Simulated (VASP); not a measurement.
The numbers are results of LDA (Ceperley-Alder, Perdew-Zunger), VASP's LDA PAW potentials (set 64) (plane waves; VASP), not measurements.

VASP input:

### INCAR
```
LCHARG = .FALSE.
SIGMA = 0.1
LASPH = .TRUE.   ! aspherical one-centre terms
EDIFF = 1E-6   ! SCF stop (eV)
PSTRESS = 450
ALGO = Normal   ! blocked Davidson
LMAXMIX = 4   ! l cut-off of mixed one-centre charges
NSW = 40
ISIF = 3   ! ions, shape and volume
NELM = 100
LWAVE = .FALSE.
ISMEAR = 1
LREAL = .FALSE.   ! projection in real space or not
ENCUT = 620
SYSTEM = VN
IBRION = 2   ! conjugate gradients
PREC = Accurate
EDIFFG = -0.02
```

**KPOINTS**
```
Automatic mesh
0
Gamma
16 16 16
0 0 0
```

**POSCAR**
```
VN
1
   -0.0000000000     1.9573042961     1.9573042961
    1.9573042961    -0.0000000000     1.9573042961
    1.9573042961     1.9573042961     0.0000000000
V N
1 1
Direct
  1.0000000000   0.0000000000   1.0000000000
  0.5000000000   0.5000000000   0.5000000000
```

POTCAR, in this order: V_sv N (LDA.64 set). Program: vasp_std.

**Question.** What does the run give for the energy per atom (σ→0, without the pressure–volume term) and band gap (on the k-mesh)?

**Answer.** 
```yaml
energy per atom (σ→0): -10660 meV/atom
band gap (on the k-mesh): none (metal, semimetal or under 0.01 eV)
```

**OSZICAR**
```
...
DAV:   8    -0.213624191856E+02    0.77269E-01   -0.73408E-01  4020   0.137E+01    0.293E+00
DAV:   9    -0.213193256889E+02    0.43093E-01   -0.12000E-01  4481   0.559E+00    0.285E-01
DAV:  10    -0.213193986868E+02   -0.72998E-04   -0.54487E-03  3930   0.877E-01    0.214E-01
DAV:  11    -0.213193526770E+02    0.46010E-04   -0.17924E-04  3885   0.182E-01    0.364E-02
DAV:  12    -0.213193534996E+02   -0.82258E-06   -0.50634E-05  3940   0.664E-02    0.384E-02
DAV:  13    -0.213193490849E+02    0.44147E-05   -0.13987E-05  3905   0.295E-02    0.104E-02
DAV:  14    -0.213193491562E+02   -0.71317E-07   -0.66379E-07  1900   0.117E-02
   1 F= -.17107169E+02 E0= -.17107176E+02  d E =-.171072E+02
```

The compound is VN in the rock salt structure, which distorts at low temperature. It was relaxed first under an external pressure of 45 GPa. F and E0 in the last line of OSZICAR are enthalpies per cell, with the pressure–volume term included. The run is not spin-polarised, so no magnetic state was tried. VASP warned that the highest band is occupied, so more bands are needed.
